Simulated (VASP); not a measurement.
A cell of ZrSe₂ (1T layered) near equilibrium:

```
CELL_PARAMETERS angstrom
      1.90140    -3.29332     0.00000
      1.90140     3.29332     0.00000
      0.00000     0.00000     6.72561
ATOMIC_POSITIONS crystal
  Zr 0.00000 0.00000 0.00000
  Se 0.33333 0.66667 0.23507
  Se 0.66667 0.33333 0.76493
```

Level of theory: PBE GGA, VASP's PBE PAW potentials (set 64) (plane waves; VASP).

Without a dispersion term in the relaxation, distances and binding between the weakly bound layers, chains or molecules are unreliable, and so is what depends on them.

```
run               ΔE (meV/atom)   σxx   σyy   σzz  largest shear component, with its sign (GPa)
----------------  -------------  ----  ----  ----  --------------------------------------------
as it is                    0.0  0.01  0.01  0.16                                          0.00
after one change            1.6  1.15  1.15  1.18                                          0.00
```
Stress is in GPa, positive when the cell is compressed.

Name the change that produced these shifts.
A. shear strain γ_xz = +1.0 %
B. uniaxial strain of -4.0 % along z with the ions relaxed
C. isotropic strain of -0.5 %
D. uniaxial strain of -4.0 % along z

C, isotropic strain of -0.5 %

The compound is ZrSe2 in the 1T layered structure.
